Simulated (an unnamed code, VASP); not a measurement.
# SiC ((2,2) SiC nanotube) in two plane-wave programs, part 2 of 2

One calculation is typed for both programs; each brings its own data sets. How far apart do they land? Of the first pair: The structure shown is the start of the unnamed-code relaxation below; VASP solves that cell, so the two are compared at the walk's first step.

VASP 6.6.1 and the unnamed code.

So far: The structure; the unnamed code: relaxation, PBE; VASP: single point, PBE, start cell, pair 1.

**3. VASP: single point, PBE, start cell, pair 1 (continued)**

Level of this step: PBE; plane waves and PAW (Si, C) (VASP).

Numbers of over 12 decimals in the logs are rounded to 6 here.

From OUTCAR (step 3):

```text
ion  position               nearest neighbor table
   1  0.333  0.500  0.000-   5 1.71   7 1.78   7 1.78   4 2.87   3 2.87   4 2.87   3 2.87
   2  0.667  0.500  0.000-   6 1.71   8 1.78   8 1.78   4 2.87   3 2.87   4 2.87   3 2.87
   3  0.500  0.667  0.500-   7 1.71   6 1.78   6 1.78   2 2.87   1 2.87   2 2.87   1 2.87
   4  0.500  0.333  0.500-   8 1.71   5 1.78   5 1.78   2 2.87   1 2.87   2 2.87   1 2.87
   5  0.416  0.355  0.000-   1 1.71   4 1.78   4 1.78
   6  0.584  0.645  0.000-   2 1.71   3 1.78   3 1.78
   7  0.355  0.584  0.500-   3 1.71   1 1.78   1 1.78
   8  0.645  0.416  0.500-   4 1.71   2 1.78   2 1.78

  LATTYP: Found a simple tetragonal cell.
 ALAT       =    10.2190000000
 C/A-ratio  =     0.3033927977

 Subroutine GETGRP returns: Found  8 space group operations
 (whereof  2 operations were pure point group operations)

The static configuration has the point symmetry C_1h.
 The point group associated with its full space group is C_4h.

 Found     14 irreducible k-points:

   k-points           NKPTS =     14   k-points in BZ     NKDIM =     14   number of bands    NBANDS=     24

   dimension x,y,z NGX =    80 NGY =   80 NGZ =   24
   dimension x,y,z NGXF=   160 NGYF=  160 NGZF=   48

   ENCUT  =  520.0 eV  38.22 Ry    6.18 a.u.  19.00 19.00  5.76*2*pi/ulx,y,z

   NELECT =      32.0000    total number of electrons

 k-points in reciprocal lattice and weights: Automatic mesh
   0.00000000  0.00000000  0.00000000       0.038
   0.00000000  0.00000000  0.03846154       0.077
   0.00000000  0.00000000  0.07692308       0.077
   0.00000000  0.00000000  0.11538462       0.077
   0.00000000  0.00000000  0.15384615       0.077
   0.00000000  0.00000000  0.19230769       0.077
   0.00000000  0.00000000  0.23076923       0.077
   0.00000000  0.00000000  0.26923077       0.077
   0.00000000  0.00000000  0.30769231       0.077
[...]
0.00000000  0.00000000  0.46153846       0.077
   0.00000000  0.00000000  0.50000000       0.038

 average (electrostatic) potential at core
       1 -90.4613       2 -90.4613       3 -90.4613       4 -90.4613       5 -54.6856
       6 -54.6856       7 -54.6856       8 -54.6856

 E-fermi :  -0.8606

 k-point     1 :       0.0000    0.0000    0.0000
  band No.  band energies     occupation
    ...
     12      -3.3049      2.00000
     13      -3.3049      2.00000
     14      -3.0132      2.00000
     15      -2.7195      2.00000
     16      -1.9058      2.00000
     17      -0.1890      0.00000
     18       0.6261      0.00000
     19       1.3334      0.00000
     20       1.3334      0.00000
     21       2.4874      0.00000
    ...

 k-point     2 :       0.0000    0.0000    0.0385
  band No.  band energies     occupation
    ...
     12      -3.2719      2.00000
     13      -3.2719      2.00000
     14      -3.0308      2.00000
     15      -2.7989      2.00000
     16      -1.8367      2.00000
     17      -0.1668      0.00000
     18       0.6320      0.00000
     19       1.3422      0.00000
     20       1.3422      0.00000
     21       2.5110      0.00000
    ...

 k-point     3 :       0.0000    0.0000    0.0769
  band No.  band energies     occupation
    ...
     12      -3.1948      2.00000
     13      -3.1948      2.00000
     14      -3.1093      2.00000
     15      -2.9985      2.00000
     16      -1.6665      2.00000
     17      -0.1046      0.00000
     18       0.6474      0.00000
     19       1.3525      0.00000
     20       1.3525      0.00000
     21       2.5810      0.00000
    ...

  Total        8.5205135      8.5205135      9.7635405      0.0000001      0.0000000      0.0000000
  in kB       42.1643965     42.1643965     48.3156083      0.0000004      0.0000000      0.0000000
  external PRESSURE =      44.2148004 kB  Pullay stress =       0.0000000 kB

  energy-cutoff  :      520.00
  volume of cell :      323.77
      direct lattice vectors                 reciprocal lattice vectors
    10.219000000  0.000000000  0.000000000     0.097856933  0.000000000  0.000000000
     0.000000000 10.219000000  0.000000000     0.000000000  0.097856933  0.000000000
     0.000000000  0.000000000  3.100371000     0.000000000  0.000000000  0.322542044

 POSITION                                       TOTAL-FORCE (eV/Angst)
 -----------------------------------------------------------------------------------
      3.40000      5.10932      0.00000         0.335412      1.621194      0.000000
      6.81865      5.10932      0.00000        -0.335412     -1.621194      0.000000
      5.10932      6.81865      1.55019         1.621194     -0.335412      0.000000
      5.10932      3.40000      1.55019        -1.621194      0.335412      0.000000
      4.25466      3.62901      0.00000         0.017641     -3.237275      0.000000
      5.96399      6.58964      0.00000        -0.017641      3.237275     -0.000000
      3.62901      5.96399      1.55019        -3.237275     -0.017641     -0.000000
      6.58964      4.25466      1.55019         3.237275      0.017641     -0.000000
 -----------------------------------------------------------------------------------
    total drift:                                0.000000      0.000000     -0.000000

  FREE ENERGIE OF THE ION-ELECTRON SYSTEM (eV)
  ---------------------------------------------------
  free  energy   TOTEN  =       -51.2628520760 eV

  energy  without entropy=      -51.2621541240  energy(sigma->0) =      -51.26250310

 total charge
# of ion       s       p       d       tot
------------------------------------------
    1        0.751   0.992   0.000   1.743
    2        0.751   0.992   0.000   1.743
    3        0.751   0.992   0.000   1.743
    4        0.751   0.992   0.000   1.743
    5        0.862   1.719   0.000   2.582
    6        0.862   1.719   0.000   2.582
    7        0.862   1.719   0.000   2.582
    8        0.862   1.719   0.000   2.582
--------------------------------------------------
tot          6.455  10.844   0.000  17.299

[... 3 further parts left out ...]
```

The gap is read on the k-mesh alone, so it is an upper bound where the band edges lie off the mesh.

**4. Comparison**

Known differences besides the potentials themselves: the cutoff is 420 eV in the unnamed code and 520 eV in VASP. Total energies have different zeros and are not compared.

Forces (eV/Å; atoms numbered as in POSCAR):

```csv
atom,"unnamed code x, y, z","VASP x, y, z"
Si1,"0.331, 1.614, 0.000","0.335, 1.621, 0.000"
Si2,"-0.331, -1.614, 0.000","-0.335, -1.621, 0.000"
Si3,"1.614, -0.331, 0.000","1.621, -0.335, 0.000"
Si4,"-1.614, 0.331, 0.000","-1.621, 0.335, 0.000"
C5,"0.015, -3.227, 0.000","0.018, -3.237, 0.000"
C6,"-0.015, 3.227, 0.000","-0.018, 3.237, 0.000"
C7,"-3.227, -0.015, 0.000","-3.237, -0.018, 0.000"
C8,"3.227, 0.015, 0.000","3.237, 0.018, 0.000"
```

The forces differ by 5.7 meV/Å r.m.s., which is 0.4 % of the r.m.s. force of 1.484 eV/Å (both taken over all components).

**5. The unnamed code: relaxation, PBE**

This run makes the geometry at which the two programs are then compared. The cell compared in this pair holds 329.97 Å³, against 323.77 Å³ for the pair before.

The structure compared here is the end of the unnamed-code relaxation.

This is the run of step 2 again, met here at its other cell.

**6. VASP: single point, PBE, cell relaxed in part, pair 2**

The same cell, functional, mesh and smearing now go to VASP, with its own data sets.

File INCAR:

```
SYSTEM = SiC
PREC = Accurate
ENCUT = 600
EDIFF = 1E-06
NELM = 120
ISMEAR = -1
SIGMA = 0.05
LREAL = .FALSE.
ALGO = Normal
GGA = PE
NBANDS = 24
LORBIT = 11
LWAVE = .FALSE.
LCHARG = .FALSE.
ISIF = 2
LASPH = .TRUE.
GGA_COMPAT = .FALSE.
EFERMI = MIDGAP
KPAR = 2
```

File POSCAR:

```
SiC
1.0
   10.2190000000      0.0000000000      0.0000000000
    0.0000000000     10.2190000000      0.0000000000
    0.0000000000      0.0000000000      3.1597465209
Si C
4 4
Direct
    0.3471796714      0.4609752487      0.0000000000
    0.6527859004      0.5389903230      0.0000000000
    0.4609752487      0.6527859004      0.5000000000
    0.5389903230      0.3471796714      0.5000000000
    0.4567844935      0.3215360057      0.0000000000
    0.5431810782      0.6784295660      0.0000000000
    0.3215360057      0.5431810782      0.5000000000
    0.6784295660      0.4567844935      0.5000000000
```

File KPOINTS:

```
Automatic mesh
0
Gamma
1 1 26
0 0 0
```

The projector-augmented-wave data sets are Si and C (PBE family, release 64).

Run with:

```bash
$ mpirun -np 2 vasp_std
```

Log:

```text
[... set-up lines as in an earlier step ...]
 entering main loop
       N       E                     dE             d eps       ncg     rms          rms(c)
DAV:   1     0.218596949966E+03    0.21860E+03   -0.12034E+04   672   0.111E+03
DAV:   2    -0.278897233861E+02   -0.24649E+03   -0.23492E+03  1032   0.208E+02
DAV:   3    -0.615230149810E+02   -0.33633E+02   -0.33163E+02   904   0.812E+01
DAV:   4    -0.631059260738E+02   -0.15829E+01   -0.15779E+01   904   0.213E+01
[...]
DAV:  16    -0.526043146863E+02   -0.17282E-03   -0.23923E-05   904   0.194E-02    0.605E-03
DAV:  17    -0.526043296904E+02   -0.15004E-04   -0.33384E-06   728   0.831E-03    0.193E-03
DAV:  18    -0.526043290637E+02    0.62662E-06   -0.37250E-07   632   0.316E-03
   1 F= -.52604329E+02 E0= -.52604329E+02  d E =-.160794E-06
```

OUTCAR, selected parts (step 6):

```text
  Total       -0.0564362     -0.0564362     -0.0247333     -0.0000000      0.0000000      0.0000000
  in kB       -0.2740309     -0.2740309     -0.1200946     -0.0000000      0.0000000      0.0000000
  external PRESSURE =      -0.2227188 kB  Pullay stress =       0.0000000 kB

 POSITION                                       TOTAL-FORCE (eV/Angst)
 -----------------------------------------------------------------------------------
      3.54783      4.71071      0.00000         0.003853      0.004515     -0.000000
      6.67082      5.50794      0.00000        -0.003853     -0.004515     -0.000000
      4.71071      6.67082      1.57987         0.004515     -0.003853     -0.000000
      5.50794      3.54783      1.57987        -0.004515      0.003853     -0.000000
      4.66788      3.28578      0.00000         0.002377     -0.003399      0.000000
      5.55077      6.93287      0.00000        -0.002377      0.003399     -0.000000
      3.28578      5.55077      1.57987        -0.003399     -0.002377     -0.000000
      6.93287      4.66788      1.57987         0.003399      0.002377     -0.000000
 -----------------------------------------------------------------------------------
    total drift:                                0.000001     -0.000000      0.000000

  FREE ENERGIE OF THE ION-ELECTRON SYSTEM (eV)
  ---------------------------------------------------
  free  energy   TOTEN  =       -52.6043290637 eV

  energy  without entropy=      -52.6043289030  energy(sigma->0) =      -52.60432898

[... 1 part as in an earlier step ...]

[... 2 further parts left out ...]
[key lines of the parts left out:]
E-fermi :  -1.1156
```

**7. Side by side**

What differs besides the data sets and the points named for the pairs above, as far as they apply: the cutoff is 420 eV in the unnamed code and 600 eV in VASP; the unnamed code's pressure holds a Pulay correction, VASP's none. Total energies have different zeros and are not compared.

Compared:

```csv
quantity,unnamed code,VASP,difference
pressure (GPa),0.02,-0.02,+0.05
gap on the k mesh (eV),1.513,1.499,+0.014
```

The largest component of a force difference here is 7 meV/Å. A gap on the mesh is an upper bound, since the band edges may lie between its points.

**8. What came out**

| Quantity | Value |
| --- | --- |
| r.m.s. force difference (single point, PBE, start cell, pair 1) | 0.38 % of the r.m.s. force |
| difference in gap on the k mesh (single point, PBE, cell relaxed in part, pair 2) | 0.014 eV |

What this shows: The difference in gap on the k mesh is 0.014 eV (single point, PBE, cell relaxed in part, pair 2), within the 0.08 eV picked in this series as the mark of a large difference. How closely two codes agree says nothing of how well the functional describes the real material.

[Lines on the potential files, build, host, timing and source positions are cut from VASP's logs without a mark.]

[Logs are printed without paths, hosts, clocks, repeated set-up lines and the standing remarks that a program may print on its own settings, such as how far it seeks lower states.]

[Hosts, paths, dates, database ids (printed as entryN), source tags and the programs' standing remarks are cut or masked in the printed files.]

[VASP runs that did not converge can be left out without a line of their own.]
